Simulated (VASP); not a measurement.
OSZICAR of a VASP run on SSi63:

File OSZICAR:
```
       N       E                     dE             d eps       ncg     rms          rms(c)
DAV:   1     0.115240734587E+04    0.11524E+04   -0.95949E+04   324   0.113E+03
DAV:   2    -0.201790183751E+03   -0.13542E+04   -0.12833E+04   432   0.203E+02
DAV:   3    -0.351839091917E+03   -0.15005E+03   -0.14345E+03   400   0.606E+01
DAV:   4    -0.356562101062E+03   -0.47230E+01   -0.47023E+01   392   0.130E+01
DAV:   5    -0.356672213637E+03   -0.11011E+00   -0.10974E+00   384   0.218E+00    0.278E+01
RMM:   6    -0.351888223632E+03    0.47840E+01   -0.38871E+00   324   0.265E+00    0.169E+01
RMM:   7    -0.350746763071E+03    0.11415E+01   -0.12483E+01   354   0.446E+00    0.151E+01
RMM:   8    -0.350943882717E+03   -0.19712E+00   -0.11577E+00   338   0.182E+00    0.170E+01
RMM:   9    -0.350828412744E+03    0.11547E+00   -0.20415E-01   342   0.825E-01    0.158E+01
RMM:  10    -0.350152140035E+03    0.67627E+00   -0.91355E-01   352   0.112E+00    0.401E+00
RMM:  11    -0.350065314553E+03    0.86825E-01   -0.17421E-01   334   0.546E-01    0.228E+00
RMM:  12    -0.350075243182E+03   -0.99286E-02   -0.28513E-02   345   0.262E-01    0.238E+00
RMM:  13    -0.350086605838E+03   -0.11363E-01   -0.42570E-03   349   0.122E-01    0.256E+00
RMM:  14    -0.350085474050E+03    0.11318E-02   -0.10111E-03   350   0.555E-02    0.255E+00
RMM:  15    -0.350088503643E+03   -0.30296E-02   -0.25503E-04   305   0.266E-02    0.258E+00
RMM:  16    -0.350027283588E+03    0.61220E-01   -0.57839E-01   582   0.838E-01    0.350E+00
RMM:  17    -0.350022848344E+03    0.44352E-02   -0.93323E-03   452   0.129E-01    0.292E+00
RMM:  18    -0.350032174919E+03   -0.93266E-02   -0.20218E-02   516   0.132E-01    0.111E+00
RMM:  19    -0.350024596571E+03    0.75783E-02   -0.21055E-02   533   0.164E-01    0.849E-01
RMM:  20    -0.350024897524E+03   -0.30095E-03   -0.63008E-03   458   0.871E-02    0.138E+00
RMM:  21    -0.350022542789E+03    0.23547E-02   -0.46640E-03   424   0.869E-02    0.874E-01
RMM:  22    -0.350020806726E+03    0.17361E-02   -0.55950E-04   327   0.329E-02    0.754E-01
RMM:  23    -0.350019727105E+03    0.10796E-02   -0.85686E-04   337   0.319E-02    0.630E-01
RMM:  24    -0.350018931227E+03    0.79588E-03   -0.75396E-04   364   0.314E-02    0.369E-01
RMM:  25    -0.350018648227E+03    0.28300E-03   -0.50269E-04   340   0.297E-02    0.960E-02
RMM:  26    -0.350018646036E+03    0.21911E-05   -0.18552E-04   332   0.191E-02    0.273E-02
RMM:  27    -0.350018667243E+03   -0.21207E-04   -0.48326E-05   248   0.100E-02    0.621E-02
RMM:  28    -0.350018659555E+03    0.76876E-05   -0.55900E-06   195   0.492E-03
   1 F= -.35001866E+03 E0= -.34999111E+03  d E =-.350019E+03
       N       E                     dE             d eps       ncg     rms          rms(c)
DAV:   1    -0.350249957372E+03   -0.23129E+00   -0.44397E+00   344   0.399E+00    0.188E+00
RMM:   2    -0.350273418896E+03   -0.23462E-01   -0.35888E-01   324   0.117E+00    0.144E+00
RMM:   3    -0.350277514610E+03   -0.40957E-02   -0.59354E-02   328   0.543E-01    0.436E-01
RMM:   4    -0.350278034642E+03   -0.52003E-03   -0.12048E-02   357   0.245E-01    0.502E-01
RMM:   5    -0.350277983870E+03    0.50772E-04   -0.26222E-03   326   0.110E-01    0.145E-01
RMM:   6    -0.350277999570E+03   -0.15700E-04   -0.69835E-04   336   0.582E-02    0.437E-02
RMM:   7    -0.350278019584E+03   -0.20014E-04   -0.22154E-04   318   0.290E-02    0.259E-02
RMM:   8    -0.350278014704E+03    0.48796E-05   -0.48578E-05   235   0.133E-02
   2 F= -.35027801E+03 E0= -.35025748E+03  d E =-.259355E+00
       N       E                     dE             d eps       ncg     rms          rms(c)
DAV:   1    -0.350291998644E+03   -0.13979E-01   -0.46413E-01   360   0.129E+00    0.437E-01
RMM:   2    -0.350294269885E+03   -0.22712E-02   -0.38937E-02   324   0.381E-01    0.469E-01
RMM:   3    -0.350294833517E+03   -0.56363E-03   -0.66328E-03   336   0.178E-01    0.320E-01
RMM:   4    -0.350294715948E+03    0.11757E-03   -0.10535E-03   329   0.778E-02    0.156E-01
RMM:   5    -0.350294749412E+03   -0.33465E-04   -0.49714E-04   326   0.441E-02    0.482E-02
RMM:   6    -0.350294728403E+03    0.21010E-04   -0.13912E-04   324   0.238E-02    0.273E-02
RMM:   7    -0.350294730635E+03   -0.22321E-05   -0.50280E-05   237   0.126E-02
   3 F= -.35029473E+03 E0= -.35027605E+03  d E =-.276071E+00
       N       E                     dE             d eps       ncg     rms          rms(c)
DAV:   1    -0.350328950660E+03   -0.34222E-01   -0.69672E-01   352   0.156E+00    0.513E-01
RMM:   2    -0.350332152883E+03   -0.32022E-02   -0.57964E-02   324   0.474E-01    0.432E-01
RMM:   3    -0.350332937902E+03   -0.78502E-03   -0.10028E-02   334   0.218E-01    0.292E-01
RMM:   4    -0.350332780042E+03    0.15786E-03   -0.16902E-03   336   0.952E-02    0.122E-01
RMM:   5    -0.350332792861E+03   -0.12819E-04   -0.55845E-04   326   0.479E-02    0.668E-02
RMM:   6    -0.350332795968E+03   -0.31072E-05   -0.12849E-04   329   0.255E-02    0.285E-02
RMM:   7    -0.350332794785E+03    0.11829E-05   -0.51875E-05   243   0.137E-02
   4 F= -.35033279E+03 E0= -.35031434E+03  d E =-.380642E-01
       N       E                     dE             d eps       ncg     rms          rms(c)
DAV:   1    -0.350337582230E+03   -0.47863E-02   -0.19725E-01   352   0.830E-01    0.282E-01
RMM:   2    -0.350338445117E+03   -0.86289E-03   -0.16413E-02   324   0.252E-01    0.230E-01
RMM:   3    -0.350338669330E+03   -0.22421E-03   -0.28544E-03   334   0.116E-01    0.151E-01
RMM:   4    -0.350338625009E+03    0.44320E-04   -0.47738E-04   334   0.510E-02    0.627E-02
RMM:   5    -0.350338628286E+03   -0.32770E-05   -0.16062E-04   323   0.259E-02    0.350E-02
RMM:   6    -0.350338630091E+03   -0.18046E-05   -0.36786E-05   240   0.138E-02
   5 F= -.35033863E+03 E0= -.35032016E+03  d E =-.438995E-01
       N       E                     dE             d eps       ncg     rms          rms(c)
DAV:   1    -0.350346970889E+03   -0.83426E-02   -0.20262E-01   344   0.850E-01    0.257E-01
RMM:   2    -0.350348026532E+03   -0.10556E-02   -0.14474E-02   324   0.253E-01    0.122E-01
RMM:   3    -0.350348232203E+03   -0.20567E-03   -0.25391E-03   331   0.116E-01    0.670E-02
RMM:   4    -0.350348241742E+03   -0.95380E-05   -0.45733E-04   345   0.514E-02    0.398E-02
RMM:   5    -0.350348243998E+03   -0.22569E-05   -0.10818E-04   312   0.235E-02    0.139E-02
RMM:   6    -0.350348244675E+03   -0.67673E-06   -0.26660E-05   219   0.118E-02
   6 F= -.35034824E+03 E0= -.35032942E+03  d E =-.961458E-02
       N       E                     dE             d eps       ncg     rms          rms(c)
DAV:   1    -0.350349824500E+03   -0.15805E-02   -0.13062E-01   328   0.681E-01    0.205E-01
RMM:   2    -0.350350501971E+03   -0.67747E-03   -0.91834E-03   324   0.202E-01    0.987E-02
RMM:   3    -0.350350633060E+03   -0.13109E-03   -0.16067E-03   331   0.925E-02    0.541E-02
RMM:   4    -0.350350639433E+03   -0.63726E-05   -0.29316E-04   345   0.411E-02    0.327E-02
RMM:   5    -0.350350640919E+03   -0.14866E-05   -0.70952E-05   301   0.189E-02
   7 F= -.35035064E+03 E0= -.35033143E+03  d E =-.120108E-01
       N       E                     dE             d eps       ncg     rms          rms(c)
DAV:   1    -0.350351606050E+03   -0.96662E-03   -0.49943E-02   368   0.416E-01    0.140E-01
RMM:   2    -0.350351867127E+03   -0.26108E-03   -0.31554E-03   324   0.120E-01    0.424E-02
RMM:   3    -0.350351913238E+03   -0.46111E-04   -0.56596E-04   328   0.562E-02    0.278E-02
RMM:   4    -0.350351920397E+03   -0.71590E-05   -0.11518E-04   332   0.253E-02    0.208E-02
RMM:   5    -0.350351919179E+03    0.12179E-05   -0.30603E-05   214   0.113E-02
   8 F= -.35035192E+03 E0= -.35033291E+03  d E =-.127826E-02
       N       E                     dE             d eps       ncg     rms          rms(c)
DAV:   1    -0.350351930275E+03   -0.98783E-05   -0.11371E-03   376   0.633E-02    0.244E-02
RMM:   2    -0.350351936662E+03   -0.63866E-05   -0.83674E-05   311   0.191E-02    0.754E-03
RMM:   3    -0.350351938365E+03   -0.17032E-05   -0.17233E-05   195   0.939E-03    0.461E-03
RMM:   4    -0.350351938592E+03   -0.22650E-06   -0.30132E-06   178   0.409E-03
   9 F= -.35035194E+03 E0= -.35033297E+03  d E =-.129767E-02
       N       E                     dE             d eps       ncg     rms          rms(c)
DAV:   1    -0.350352320274E+03   -0.38191E-03   -0.15770E-02   336   0.232E-01    0.897E-02
RMM:   2    -0.350352396081E+03   -0.75807E-04   -0.93773E-04   324   0.640E-02    0.238E-02
RMM:   3    -0.350352410706E+03   -0.14625E-04   -0.17141E-04   327   0.303E-02    0.158E-02
RMM:   4    -0.350352412716E+03   -0.20107E-05   -0.34041E-05   219   0.138E-02
  10 F= -.35035241E+03 E0= -.35033372E+03  d E =-.474125E-03
```

Q: Which electronic solver shows in the log?

A: It is blocked Davidson (ALGO = Normal, or the opening steps of other solvers) and then RMM-DIIS (ALGO = Fast or VeryFast). The INCAR had ALGO = Fast.

Q: Can the final energy be trusted as converged?

A: Self-consistency was reached. It stopped with EDIFF = 1E-5, NELM = 100, NSW = 60 and EDIFFG = -0.03 after 10 ionic steps (PBE GGA, plane waves, VASP's PBE PAW potentials (set 64)). The cell is charged, with a uniform compensating background. The supercell is sampled at Γ alone, which is coarse: total energies, pressure and levels can be off, energies of defects by several tenths of an eV.

The cell is a supercell with a defect, built from Si (diamond): S_Si, charge +2. The run is not spin-polarised, so no state with unpaired spins was tried.
